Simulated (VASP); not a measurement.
Computed with PBE GGA, VASP's PBE PAW potentials (set 64) (plane waves; VASP).

VASP input:

KPOINTS:
```
Automatic mesh
0
Gamma
7 7 10
0 0 0
```

### POSCAR
```
TiO2
1.0
  4.6457996305   0.0000000000   0.0000000000
  0.0000000000   4.6457996305   0.0000000000
  0.0000000000   0.0000000000   2.9698415517
Ti O
2 4
Cart
  0.0000000000   0.0000000000   0.0000000000
  2.3228998152   2.3228998152   1.4849207759
  1.4169688873   1.4169688873   0.0000000000
  3.7398687026   0.9059309279   1.4849207759
  0.9059309279   3.7398687026   1.4849207759
  3.2288307432   3.2288307432   0.0000000000
```

INCAR:
```
! general
SYSTEM   =  TiO2
PREC     =  Normal
ENCUT    =  450
LREAL    =  F   ! projection in real space or not
LASPH    =  T

! electronic loop
EDIFF    =  1E-5   ! SCF stop (eV)
NELM     =  100   ! most electronic steps
NELMIN   =  4
ALGO     =  Fast   ! Davidson, then RMM-DIIS
LMAXMIX  =  4   ! l cut-off of mixed one-centre charges

! smearing
ISMEAR   =  0   ! Gaussian
SIGMA    =  0.05   ! width (eV)

! functional
GGA      =  PE

! ions
IBRION   =  2   ! conjugate gradients
NSW      =  20
ISIF     =  2   ! forces and stress, cell fixed
EDIFFG   =  -0.03   ! ionic stop

! output
LWAVE    =  F
LCHARG   =  F
```

POTCAR, in this order: Ti_sv O (PBE.64 set). Program: vasp_std.

What VASP printed:

### OUTCAR
```
 ion  position               nearest neighbor table
   1  0.000  0.000  0.000-   4 1.96   5 1.96   4 1.96   5 1.96   3 2.00   6 2.00
   2  0.500  0.500  0.500-   3 1.96   6 1.96   3 1.96   6 1.96   5 2.00   4 2.00
   3  0.305  0.305  0.000-   2 1.96   2 1.96   1 2.00
   4  0.805  0.195  0.500-   1 1.96   1 1.96   2 2.00
   5  0.195  0.805  0.500-   1 1.96   1 1.96   2 2.00
   6  0.695  0.695  0.000-   2 1.96   2 1.96   1 2.00
  LATTYP: Found a simple tetragonal cell.
 ALAT       =     4.6457996305
 C/A-ratio  =     0.6392530432
 Subroutine PRICEL returns:
 Original cell was already a primitive cell.
 Subroutine GETGRP returns: Found 16 space group operations
The static configuration has the point symmetry D_2h.
 The point group associated with its full space group is D_4h.
The dynamic configuration has the point symmetry D_2h.
 Subroutine INISYM returns: Found 16 space group operations
 Subroutine IBZKPT returns following result:
 Found     60 irreducible k-points:

 Following reciprocal coordinates:
            Coordinates               Weight
  0.000000  0.000000  0.000000      1.000000
  0.142857  0.000000  0.000000      4.000000
  0.285714  0.000000  0.000000      4.000000
...
```

**OSZICAR**
```
       N       E                     dE             d eps       ncg     rms          rms(c)
DAV:   1     0.638690641359E+03    0.63869E+03   -0.23061E+04  3360   0.183E+03
DAV:   2     0.283378427867E+02   -0.61035E+03   -0.59227E+03  3896   0.550E+02
DAV:   3    -0.666978006960E+02   -0.95036E+02   -0.92635E+02  5044   0.201E+02
DAV:   4    -0.711505283142E+02   -0.44527E+01   -0.44482E+01  4500   0.445E+01
DAV:   5    -0.713418234318E+02   -0.19130E+00   -0.19126E+00  4668   0.752E+00    0.315E+01
RMM:   6    -0.533212552279E+02    0.18021E+02   -0.10755E+02  4684   0.652E+01    0.856E+00
RMM:   7    -0.533150209896E+02    0.62342E-02   -0.96744E+00  4414   0.210E+01    0.681E+00
RMM:   8    -0.535577090426E+02   -0.24269E+00   -0.42195E+00  4462   0.126E+01    0.359E+00
RMM:   9    -0.536332023965E+02   -0.75493E-01   -0.16828E+00  5002   0.672E+00    0.136E+00
RMM:  10    -0.536912301524E+02   -0.58028E-01   -0.53489E-01  5230   0.302E+00    0.240E+00
RMM:  11    -0.536912626480E+02   -0.32496E-04   -0.19537E-01  4572   0.302E+00    0.142E+00
RMM:  12    -0.536954196431E+02   -0.41570E-02   -0.96027E-02  5034   0.152E+00    0.126E+00
RMM:  13    -0.536982068252E+02   -0.27872E-02   -0.29194E-02  5427   0.741E-01    0.138E+00
RMM:  14    -0.536980888688E+02    0.11796E-03   -0.75812E-03  5275   0.432E-01    0.131E+00
RMM:  15    -0.536988454430E+02   -0.75657E-03   -0.46917E-03  5169   0.439E-01    0.105E+00
RMM:  16    -0.536956730498E+02    0.31724E-02   -0.48952E-03  4946   0.443E-01    0.838E-01
RMM:  17    -0.536953779145E+02    0.29514E-03   -0.88585E-04  5132   0.178E-01    0.766E-01
RMM:  18    -0.536951497824E+02    0.22813E-03   -0.27041E-04  4546   0.961E-02    0.721E-01
RMM:  19    -0.536936124830E+02    0.15373E-02   -0.22877E-03  5405   0.353E-01    0.387E-01
RMM:  20    -0.536931026399E+02    0.50984E-03   -0.30680E-03  5624   0.372E-01    0.723E-02
RMM:  21    -0.536931225126E+02   -0.19873E-04   -0.46356E-04  4447   0.106E-01    0.414E-02
RMM:  22    -0.536931044882E+02    0.18024E-04   -0.94062E-05  3690   0.627E-02    0.207E-02
RMM:  23    -0.536931008016E+02    0.36866E-05   -0.44115E-05  3027   0.369E-02
   1 F= -.53693101E+02 E0= -.53693101E+02  d E =-.536931E+02
```

### OUTCAR
```
------------------------ aborting loop because EDIFF is reached ----------------------------------------
  FORCE on cell =-STRESS in cart. coord.  units (eV):
  Direction    XX          YY          ZZ          XY          YZ          ZX
  --------------------------------------------------------------------------------------
  Total       -0.5312481     -0.5312481     -0.6614483      0.0000000      0.0000000      0.0000000
  in kB      -13.2786442    -13.2786442    -16.5330220      0.0000000      0.0000000      0.0000000
  external PRESSURE =     -14.3634368 kB  Pullay stress =       0.0000000 kB
  volume of cell :       64.10
      direct lattice vectors                 reciprocal lattice vectors
     4.645799630  0.000000000  0.000000000     0.215248198  0.000000000  0.000000000
     0.000000000  4.645799630  0.000000000     0.000000000  0.215248198  0.000000000
     0.000000000  0.000000000  2.969841552     0.000000000  0.000000000  0.336718300
 POSITION                                       TOTAL-FORCE (eV/Angst)
 -----------------------------------------------------------------------------------
      0.00000      0.00000      0.00000        -0.000000      0.000000     -0.000000
      2.32290      2.32290      1.48492        -0.000000      0.000000     -0.000000
      1.41697      1.41697      0.00000         0.005233      0.005233      0.000000
      3.73987      0.90593      1.48492         0.005233     -0.005233     -0.000000
      0.90593      3.73987      1.48492        -0.005233      0.005233     -0.000000
      3.22883      3.22883      0.00000        -0.005233     -0.005233     -0.000000
 -----------------------------------------------------------------------------------
    total drift:                                0.000000     -0.000000      0.000000
  FREE ENERGIE OF THE ION-ELECTRON SYSTEM (eV)
  ---------------------------------------------------
  free  energy   TOTEN  =       -53.6931008016 eV

  energy  without entropy=      -53.6931008016  energy(sigma->0) =      -53.69310080

 reached required accuracy - stopping structural energy minimisation
```
(Selected blocks of OUTCAR.)

**OUTCAR**
```
 val. band max:        4.5511366412   @ k =   0.0000   0.0000   0.0000

 cond. band min:       6.4382704959   @ k =   0.4286   0.4286   0.0000


 Fermi energy:         4.9005559325

 k-point     1 :       0.0000    0.0000    0.0000
  band No.  band energies     occupation
      1     -52.4276      2.00000
      2     -52.4131      2.00000
      3     -28.7133      2.00000
      4     -28.7133      2.00000
      5     -28.5655      2.00000
      6     -28.5655      2.00000
      7     -28.5237      2.00000
      8     -28.4947      2.00000
      9     -13.5108      2.00000
     10     -12.3899      2.00000
     11     -11.7184      2.00000
     12     -11.7184      2.00000
     13      -1.0819      2.00000
     14      -0.6441      2.00000
     15      -0.1739      2.00000
     16       0.8468      2.00000
     17       0.8468      2.00000
     18       2.0440      2.00000
     19       2.0440      2.00000
     20       2.6514      2.00000
     21       3.8748      2.00000
     22       4.1159      2.00000
     23       4.1159      2.00000
     24       4.5511      2.00000
     25       6.4723      0.00000
     26       6.6834      0.00000
     27       6.9318      0.00000
     28       6.9986      0.00000

 k-point     2 :       0.1429    0.0000    0.0000
  band No.  band energies     occupation
      1     -52.4268      2.00000
      2     -52.4138      2.00000
      3     -28.7076      2.00000
      4     -28.7071      2.00000
      5     -28.5723      2.00000
      6     -28.5718      2.00000
      7     -28.5223      2.00000
      8     -28.4961      2.00000
      9     -13.4436      2.00000
     10     -12.3966      2.00000
     11     -11.7819      2.00000
     12     -11.7417      2.00000
     13      -0.9540      2.00000
     14      -0.5679      2.00000
     15      -0.0488      2.00000
     16       0.8545      2.00000
     17       0.8598      2.00000
     18       1.9248      2.00000
     19       2.0144      2.00000
     20       2.6628      2.00000
...
```

At this cut-off the stress carries a Pulay error, which pulls relaxed volumes low.

The compound is TiO2 in the rutile structure. It was relaxed first.
